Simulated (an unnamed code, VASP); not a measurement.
# Cross-check of LiAlF4 between VASP and the unnamed code

One calculation is typed for both programs; each brings its own data sets. How far apart do they land? The cell is generated by rule, not measured, and may not be a known phase. The two relaxations start from unlike cells of this crystal (the structure described is the unnamed code's start), so only their ends are compared.

Main program and level: unnamed code; plane waves, with VASP 6.6.1 beside it; PBEsol.

The structure was built from a prototype and need not be the compound's stable phase.

## Step 1: Set-up

Symmetry: Pm, No. 6, monoclinic system. The conventional cell has a = 3.566 Å, b = 6.060 Å, c = 3.566 Å, α = 90.00°, β = 90.00°, γ = 90.00°. Nearest to Li lie 2 F at 2.23 Å. Nearest to Al lie 6 F at 1.78 to 1.79 Å. Nearest to F lie 2 Al at 1.78 to 1.79 Å. F has 1 Al at 1.79 Å and 1 Li at 2.23 Å nearest. Farther neighbours and most contacts between anions are not listed.

## Step 2: VASP: relaxation of cell and atoms, PBEsol

The relaxed volume is the usual yardstick between codes: in a stiff, nearly cubic crystal its relative difference is about their pressure difference at one cell divided by the bulk modulus.

Lines of VASP's logs that name or quote its potential files are left out.

Input file INCAR:

```
SYSTEM = LiAlF4
PREC = Accurate
ENCUT = 750
EDIFF = 1E-07
NELM = 120
ISMEAR = 0
SIGMA = 0.01
LREAL = .FALSE.
ALGO = Normal
GGA = PS
NBANDS = 23
LORBIT = 11
LWAVE = .FALSE.
LCHARG = .FALSE.
ISIF = 3
IBRION = 2
NSW = 80
EDIFFG = -0.005
LASPH = .TRUE.
GGA_COMPAT = .FALSE.
NELMIN = 4
EFERMI = MIDGAP
KPAR = 2
```

Input file POSCAR:

```
LiAlF4
1.0
    3.6607450788     -0.0006506437      0.0000000000
   -0.0008386601      3.5413814360      0.0000000000
    0.0000000000      0.0000000000      6.0991388206
Li Al F
1 1 4
Direct
    0.0693240515      0.4009901157      0.5000000825
    0.0685828752      0.0060319170      0.0000000825
    0.5685755806      0.0064428315      0.0000000825
    0.0684592329      0.5066230727      0.0000000825
    0.0685865653      0.0076179211      0.2942264125
    0.0685865653      0.0076179211      0.7057737525
```

Input file KPOINTS:

```
Automatic mesh
0
Gamma
6 6 4
0 0 0
```

The projector-augmented-wave data sets are Li_sv, Al and F (PBE family, release 64).

On the command line:

```console
$ mpirun -np 2 vasp_std
```

Numbers of over 12 decimals in the logs are rounded to 6 here.

Output:

```text
[banner, memory and clock lines left out]
running    2 mpi-ranks, on    1 nodes
 distrk:  each k-point on    1 cores,    2 groups
 distr:  one band on    1 cores,    1 groups

 POSCAR found type information on POSCAR LiAlF
 POSCAR found :  3 types and       6 ions
|                                                                             |
|               ----> ADVICE to this user running VASP <----                  |
|                                                                             |
|     You enforced a specific xc type in the INCAR file but a different       |
|     [... a line on the potential file left out ...]
|     I HOPE YOU KNOW WHAT YOU ARE DOING!                                     |
|                                                                             |

 LDA part: xc-table for (Slater+PW92), standard interpolation
 POSCAR, INCAR and KPOINTS ok, starting setup
 FFT: planning ... GRIDC
 FFT: planning ... GRID_SOFT
 FFT: planning ... GRID
 WAVECAR not read
 entering main loop
       N       E                     dE             d eps       ncg     rms          rms(c)
DAV:   1     0.286867835710E+03    0.28687E+03   -0.22038E+04  2760   0.188E+03
DAV:   2    -0.163931382385E+02   -0.30326E+03   -0.28994E+03  3434   0.398E+02
DAV:   3    -0.343911423077E+02   -0.17998E+02   -0.17904E+02  3619   0.955E+01
DAV:   4    -0.359273219591E+02   -0.15362E+01   -0.15336E+01  4901   0.148E+01
DAV:   5    -0.359440984420E+02   -0.16776E-01   -0.16776E-01  3367   0.177E+00    0.958E+00
DAV:   6    -0.335395138744E+02    0.24046E+01   -0.88598E+00  3194   0.208E+01    0.373E+00
DAV:   7    -0.335013926146E+02    0.38121E-01   -0.20902E-01  3874   0.298E+00    0.207E+00
DAV:   8    -0.335079341133E+02   -0.65415E-02   -0.57948E-02  3205   0.243E+00    0.408E-01
DAV:   9    -0.335190893665E+02   -0.11155E-01   -0.15610E-02  3369   0.909E-01    0.191E-01
DAV:  10    -0.335238817519E+02   -0.47924E-02   -0.26198E-03  3137   0.335E-01    0.111E-01
DAV:  11    -0.335258995159E+02   -0.20178E-02   -0.19054E-03  2816   0.393E-01    0.304E-02
DAV:  12    -0.335259359374E+02   -0.36421E-04   -0.12725E-04  3536   0.986E-02    0.174E-02
DAV:  13    -0.335259520561E+02   -0.16119E-04   -0.55533E-05  2916   0.634E-02    0.117E-02
DAV:  14    -0.335259507177E+02    0.13384E-05   -0.14341E-05  3363   0.441E-02    0.239E-03
DAV:  15    -0.335259509712E+02   -0.25354E-06   -0.14657E-06  3183   0.993E-03    0.146E-03
DAV:  16    -0.335259510358E+02   -0.64566E-07   -0.28773E-07  2957   0.456E-03
   1 F= -.33525951E+02 E0= -.33525951E+02  d E =-.335260E+02
[...]
2 F= -.33525965E+02 E0= -.33525965E+02  d E =-.141267E-04
[...]
3 F= -.33525966E+02 E0= -.33525966E+02  d E =-.148270E-04
[...]
4 F= -.33525968E+02 E0= -.33525968E+02  d E =-.172004E-05
 trial-energy change:   -0.000002  1 .order   -0.000003   -0.000010    0.000004
 step:   0.6240(harm=  0.7595)  dis= 0.00018  next Energy=   -33.525968 (dE=-0.257E-05)
 bond charge predicted
       N       E                     dE             d eps       ncg     rms          rms(c)
DAV:   1    -0.335259707768E+02   -0.31658E-05   -0.49086E-04  2774   0.188E-01    0.124E-02
DAV:   2    -0.335259695238E+02    0.12530E-05   -0.13658E-05  3502   0.296E-02    0.503E-03
DAV:   3    -0.335259691435E+02    0.38029E-06   -0.45789E-07  3418   0.682E-03    0.228E-03
DAV:   4    -0.335259690432E+02    0.10032E-06   -0.12423E-07  2080   0.352E-03    0.403E-04
DAV:   5    -0.335259690493E+02   -0.61264E-08   -0.21097E-08  1457   0.132E-03
   5 F= -.33525969E+02 E0= -.33525969E+02  d E =-.318657E-05
 curvature:  -0.42 expect dE=-0.622E-06 dE for cont linesearch -0.731E-07
 trial: gam=-0.02187 g(F)=  0.103E-05 g(S)=  0.464E-06 ort = 0.148E-05 (trialstep = 0.971E+00)
 search vector abs. value=  0.143E-05
 reached required accuracy - stopping structural energy minimisation
```

Parts of OUTCAR (step 2):

```text
ion  position               nearest neighbor table
   1  0.069  0.401  0.500-   5 1.88   6 1.88
   2  0.069  0.006  0.000-   4 1.77   4 1.77   5 1.79   6 1.79   3 1.83   3 1.83
   3  0.569  0.006  0.000-   2 1.83   2 1.83
   4  0.068  0.507  0.000-   2 1.77   2 1.77
   5  0.069  0.008  0.294-   2 1.79   1 1.88
   6  0.069  0.008  0.706-   2 1.79   1 1.88

  LATTYP: Found a simple monoclinic cell.
 ALAT       =     3.5413815353
 B/A-ratio  =     1.7222484389
 C/A-ratio  =     1.0337053774
 COS(beta)  =    -0.0004145525

 Subroutine GETGRP returns: Found  2 space group operations
 (whereof  2 operations were pure point group operations)

The static configuration has the point symmetry C_1h.

 Found     60 irreducible k-points:

   k-points           NKPTS =     60   k-points in BZ     NKDIM =     60   number of bands    NBANDS=     23

   dimension x,y,z NGX =    36 NGY =   32 NGZ =   54
   dimension x,y,z NGXF=    72 NGYF=   64 NGZF=  108

   ENCUT  =  750.0 eV  55.12 Ry    7.42 a.u.   8.17  7.91 13.62*2*pi/ulx,y,z

   NELECT =      34.0000    total number of electrons

 k-points in reciprocal lattice and weights: Automatic mesh
   0.00000000  0.00000000  0.00000000       0.007
   0.16666667  0.00000000  0.00000000       0.014
   0.33333333  0.00000000  0.00000000       0.014
   0.50000000  0.00000000  0.00000000       0.007
   0.00000000  0.16666667  0.00000000       0.014
   0.16666667  0.16666667  0.00000000       0.014
   0.33333333  0.16666667  0.00000000       0.014
   0.50000000  0.16666667  0.00000000       0.014
  -0.33333333  0.16666667  0.00000000       0.014
[...]
0.33333333  0.50000000  0.50000000       0.014
   0.50000000  0.50000000  0.50000000       0.007

 average (electrostatic) potential at core
       1 -63.1393       2 -78.3116       3 -78.5588       4 -79.1705       5 -77.9779
       6 -77.9779

 E-fermi :   1.1653

 k-point     1 :       0.0000    0.0000    0.0000
  band No.  band energies     occupation
    ...
     13      -3.0981      2.00000
     14      -3.0044      2.00000
     15      -2.8505      2.00000
     16      -2.7804      2.00000
     17      -2.6982      2.00000
     18       4.3854      0.00000
     19       8.2666      0.00000
     20       8.5171      0.00000
     21      11.7984      0.00000
     22      12.1191      0.00000
    ...

 k-point     2 :       0.1667    0.0000    0.0000
  band No.  band energies     occupation
    ...
     13      -3.1382      2.00000
     14      -3.0795      2.00000
     15      -2.9523      2.00000
     16      -2.9259      2.00000
     17      -2.3896      2.00000
     18       4.7919      0.00000
     19       8.5456      0.00000
     20       8.6576      0.00000
     21      10.9335      0.00000
     22      11.9552      0.00000
    ...

 k-point     3 :       0.3333    0.0000    0.0000
  band No.  band energies     occupation
    ...
     13      -3.2514      2.00000
     14      -3.2000      2.00000
     15      -3.0668      2.00000
     16      -2.9117      2.00000
     17      -2.1510      2.00000
     18       5.7052      0.00000
     19       8.5771      0.00000
     20       9.3401      0.00000
     21      10.3376      0.00000
     22      11.8060      0.00000
    ...

  Total       -0.0041812     -0.0040260     -0.0015710      0.0032779      0.0000000      0.0000000
  in kB       -0.0846575     -0.0815155     -0.0318078      0.0663693      0.0000000      0.0000000
  external PRESSURE =      -0.0659936 kB  Pullay stress =       0.0000000 kB

  energy-cutoff  :      750.00
  volume of cell :       79.13
      direct lattice vectors                 reciprocal lattice vectors
     3.662959935 -0.000275941  0.000000000     0.273003262  0.000036743  0.000000000
    -0.000476663  3.541595559  0.000000000     0.000021271  0.282358613  0.000000000
     0.000000000  0.000000000  6.099778995     0.000000000  0.000000000  0.163940366

 POSITION                                       TOTAL-FORCE (eV/Angst)
 -----------------------------------------------------------------------------------
      0.25351      1.41993      3.04989        -0.001983     -0.002436      0.000000
      0.25113      0.02136      0.00000        -0.000383      0.000586      0.000000
      2.08259      0.02297      0.00000         0.000578      0.001994      0.000000
      0.25066      1.79413      0.00000         0.000637      0.000075      0.000000
      0.25135      0.02695      1.79450         0.000576     -0.000109     -0.001662
      0.25135      0.02695      4.30528         0.000576     -0.000109      0.001662
 -----------------------------------------------------------------------------------
    total drift:                                0.000094     -0.000186     -0.003881

  FREE ENERGIE OF THE ION-ELECTRON SYSTEM (eV)
  ---------------------------------------------------
  free  energy   TOTEN  =       -33.5259690493 eV

  energy  without entropy=      -33.5259690493  energy(sigma->0) =      -33.52596905

 reached required accuracy - stopping structural energy minimisation

 total charge
# of ion       s       p       d       tot
------------------------------------------
    1        2.006   0.034   0.000   2.040
    2        0.287   0.394   0.000   0.681
    3        1.723   4.445   0.000   6.168
    4        1.726   4.472   0.000   6.197
    5        1.725   4.410   0.000   6.135
    6        1.725   4.410   0.000   6.135
--------------------------------------------------
tot          9.191  18.166   0.000  27.357

[... 3 further parts left out ...]
```

CONTCAR:

```
LiAlF4
   1.00000000000000
     3.6629599346799866   -0.0002759411252843    0.0000000000000000
    -0.0004766628295485    3.5415955592528467    0.0000000000000000
     0.0000000000000000    0.0000000000000000    6.0997789952494648
  Li              Al              F
     1     1     4
Direct
     0.0692603430347072    0.4009360730317967    0.5000000825000015
     0.0685606489455210    0.0060371541563188    0.0000000825000015
     0.5685546278873882    0.0065304475891421    0.0000000825000015
     0.0684982125965147    0.5065921145088430    0.0000000825000015
     0.0686205191679327    0.0076139949069509    0.2941910794699453
     0.0686205191679327    0.0076139949069509    0.7058090855300576
```

The gap is read on the k-mesh alone, so it is an upper bound where the band edges lie off the mesh. The PAW data sets were made with PBE, which is usual practice but a small mismatch for other functionals. The run keeps the 2 symmetry operations of its start, so it cannot find a distortion of lower symmetry.

[end of part 1 of 2]

[Lines on the potential files, build, host, timing and source positions are cut from VASP's logs without a mark.]

[Logs are printed without paths, hosts, clocks, repeated set-up lines and the standing remarks that a program may print on its own settings, such as how far it seeks lower states.]

[Hosts, paths, dates, database ids (printed as entryN), source tags and the programs' standing remarks are cut or masked in the printed files.]

[VASP runs that did not converge can be left out without a line of their own.]
